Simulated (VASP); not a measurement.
Level of theory: PBE GGA, VASP's PBE PAW potentials (set 64) (plane waves; VASP).

VASP input:

### KPOINTS
```
Automatic mesh
0
Gamma
10 7 1
0 0 0
```

### INCAR
```
SYSTEM = Pd(110) slab
PREC = Normal
ENCUT = 400
EDIFF = 1E-6
NELM = 100
ALGO = Normal
LREAL = .FALSE.
LASPH = .TRUE.
ISMEAR = 1
SIGMA = 0.1
GGA = PE
LMAXMIX = 4
LWAVE = .FALSE.
LCHARG = .FALSE.
NELMIN = 4
LDIPOL = .TRUE.
IDIPOL = 3
DIPOL = 0.5 0.5 0.5
LVHAR = .TRUE.
LORBIT = 11
```

### POSCAR
```
Pd(110) slab
1
    2.7882083655     0.0000000000     0.0000000000
    0.0000000000     3.9431226282     0.0000000000
    0.0000000000     0.0000000000    31.9340952594
Pd
12
Direct
  0.0000000000   0.0000000000   0.2621904171
  0.5000000000   0.5000000000   0.3018207081
  0.0000000000   0.0000000000   0.3471473712
  0.5000000000   0.5000000000   0.3906258929
  0.0000000000   0.0000000000   0.4343762857
  0.5000000000   0.5000000000   0.4781995416
  0.0000000000   0.0000000000   0.5218004584
  0.5000000000   0.5000000000   0.5656237143
  0.0000000000   0.0000000000   0.6093741071
  0.5000000000   0.5000000000   0.6528526288
  0.0000000000   0.0000000000   0.6981792919
  0.5000000000   0.5000000000   0.7378095829
```

POTCAR, in this order: Pd (PBE.64 set). Program: vasp_std. Read from the step before: WAVECAR.

What VASP printed:

**OUTCAR**
```
 ion  position               nearest neighbor table
   1  0.000  0.000  0.262-   3 2.71   2 2.73   2 2.73   2 2.73   2 2.73
   2  0.500  0.500  0.302-   1 2.73   1 2.73   1 2.73   1 2.73   3 2.82   3 2.82   3 2.82   3 2.82
                             4 2.84
   3  0.000  0.000  0.347-   1 2.71   4 2.79   4 2.79   4 2.79   4 2.79   5 2.79   2 2.82   2 2.82
                             2 2.82   2 2.82
   4  0.500  0.500  0.391-   3 2.79   3 2.79   3 2.79   3 2.79   5 2.79   5 2.79   5 2.79   5 2.79
                             6 2.80   2 2.84
   5  0.000  0.000  0.434-   3 2.79   4 2.79   4 2.79   4 2.79   4 2.79   6 2.79   6 2.79   6 2.79
                             6 2.79   7 2.79
   6  0.500  0.500  0.478-   7 2.79   7 2.79   7 2.79   7 2.79   5 2.79   5 2.79   5 2.79   5 2.79
                             8 2.79   4 2.80
   7  0.000  0.000  0.522-   6 2.79   6 2.79   6 2.79   6 2.79   8 2.79   8 2.79   8 2.79   8 2.79
                             5 2.79   9 2.80
   8  0.500  0.500  0.566-  10 2.79   9 2.79   9 2.79   9 2.79   9 2.79   7 2.79   7 2.79   7 2.79
                             7 2.79   6 2.79
   9  0.000  0.000  0.609-  10 2.79  10 2.79  10 2.79  10 2.79   8 2.79   8 2.79   8 2.79   8 2.79
                             7 2.80  11 2.84
  10  0.500  0.500  0.653-  12 2.71   9 2.79   9 2.79   9 2.79   9 2.79   8 2.79  11 2.82  11 2.82
                            11 2.82  11 2.82
  11  0.000  0.000  0.698-  12 2.73  12 2.73  12 2.73  12 2.73  10 2.82  10 2.82  10 2.82  10 2.82
                             9 2.84
  12  0.500  0.500  0.738-  10 2.71  11 2.73  11 2.73  11 2.73  11 2.73
  LATTYP: Found a simple orthorhombic cell.
 ALAT       =     2.7882083655
...
```

**OSZICAR**
```
       N       E                     dE             d eps       ncg     rms          rms(c)
DAV:   1    -0.605809368191E+02   -0.60581E+02   -0.64750E-01  4976   0.329E+00    0.459E+00
DAV:   2    -0.822151503113E+02   -0.21634E+02   -0.62113E+01  5152   0.578E+01    0.317E+01
DAV:   3    -0.613266181237E+02    0.20889E+02   -0.27820E+01  5096   0.320E+01    0.105E+01
DAV:   4    -0.605508308779E+02    0.77579E+00   -0.32884E+00  3800   0.861E+00    0.460E+00
DAV:   5    -0.604504233703E+02    0.10041E+00   -0.30846E-01  3856   0.286E+00    0.226E+00
DAV:   6    -0.604293674738E+02    0.21056E-01   -0.44524E-02  3776   0.133E+00    0.125E+00
DAV:   7    -0.604195960344E+02    0.97714E-02   -0.34848E-02  3984   0.957E-01    0.217E-01
DAV:   8    -0.604208254004E+02   -0.12294E-02   -0.72403E-03  3736   0.508E-01    0.512E-01
DAV:   9    -0.604213559461E+02   -0.53055E-03   -0.87127E-04  3792   0.202E-01    0.606E-01
DAV:  10    -0.604199224894E+02    0.14335E-02   -0.16078E-03  3784   0.191E-01    0.318E-01
DAV:  11    -0.604193586768E+02    0.56381E-03   -0.24056E-03  3824   0.233E-01    0.622E-02
DAV:  12    -0.604193406230E+02    0.18054E-04   -0.16602E-04  3696   0.880E-02    0.230E-02
DAV:  13    -0.604193453622E+02   -0.47393E-05   -0.59594E-05  3704   0.353E-02    0.296E-02
DAV:  14    -0.604193433825E+02    0.19798E-05   -0.24738E-05  3312   0.248E-02    0.690E-03
DAV:  15    -0.604193444409E+02   -0.10585E-05   -0.11099E-06  2048   0.560E-03    0.101E-02
DAV:  16    -0.604193442008E+02    0.24016E-06   -0.12855E-06  1968   0.559E-03
   1 F= -.60419344E+02 E0= -.60419293E+02  d E =-.154433E-03
```

### OUTCAR
```
------------------------ aborting loop because EDIFF is reached ----------------------------------------
  FORCE on cell =-STRESS in cart. coord.  units (eV):
  Direction    XX          YY          ZZ          XY          YZ          ZX
  --------------------------------------------------------------------------------------
  Total       -3.8472303     -2.6632355     -1.1737071      0.0000000      0.0000000      0.0000000
  in kB      -17.5565284    -12.1534626     -5.3561187      0.0000000      0.0000000      0.0000000
  external PRESSURE =     -11.6887032 kB  Pullay stress =       0.0000000 kB
  volume of cell :      351.09
      direct lattice vectors                 reciprocal lattice vectors
     2.788208366  0.000000000  0.000000000     0.358653253  0.000000000  0.000000000
     0.000000000  3.943122628  0.000000000     0.000000000  0.253606112  0.000000000
     0.000000000  0.000000000 31.934095259     0.000000000  0.000000000  0.031314493
 POSITION                                       TOTAL-FORCE (eV/Angst)
 -----------------------------------------------------------------------------------
      0.00000      0.00000      8.37281         0.000000      0.000000      0.013913
      1.39410      1.97156      9.63837         0.000000      0.000000      0.023423
      0.00000      0.00000     11.08584         0.000000      0.000000      0.001622
      1.39410      1.97156     12.47428         0.000000      0.000000      0.008596
      0.00000      0.00000     13.87141         0.000000      0.000000      0.002003
      1.39410      1.97156     15.27087         0.000000      0.000000     -0.010012
      0.00000      0.00000     16.66323         0.000000      0.000000      0.010012
      1.39410      1.97156     18.06268         0.000000      0.000000     -0.002003
      0.00000      0.00000     19.45981         0.000000      0.000000     -0.008596
      1.39410      1.97156     20.84826         0.000000      0.000000     -0.001622
      0.00000      0.00000     22.29572         0.000000      0.000000     -0.023423
      1.39410      1.97156     23.56128         0.000000      0.000000     -0.013913
 -----------------------------------------------------------------------------------
    total drift:                                0.000000      0.000000      0.000000
  FREE ENERGIE OF THE ION-ELECTRON SYSTEM (eV)
  ---------------------------------------------------
  free  energy   TOTEN  =       -60.4193442008 eV

  energy  without entropy=      -60.4191897674  energy(sigma->0) =      -60.41929272

 total charge

# of ion       s       p       d       tot
------------------------------------------
    1        0.432   0.271   8.543   9.245
    2        0.469   0.414   8.449   9.332
    3        0.466   0.436   8.450   9.352
    4        0.466   0.430   8.463   9.358
    5        0.469   0.435   8.455   9.360
    6        0.467   0.435   8.459   9.361
    7        0.467   0.435   8.459   9.361
    8        0.469   0.435   8.455   9.360
    9        0.466   0.430   8.463   9.358
   10        0.466   0.436   8.450   9.352
   11        0.469   0.414   8.449   9.332
   12        0.432   0.271   8.543   9.245
--------------------------------------------------
tot          5.539   4.840 101.640 112.019
```
(Selected blocks of OUTCAR.)

The cell is a thin slab with vacuum, built from Pd (fcc): (110) face.
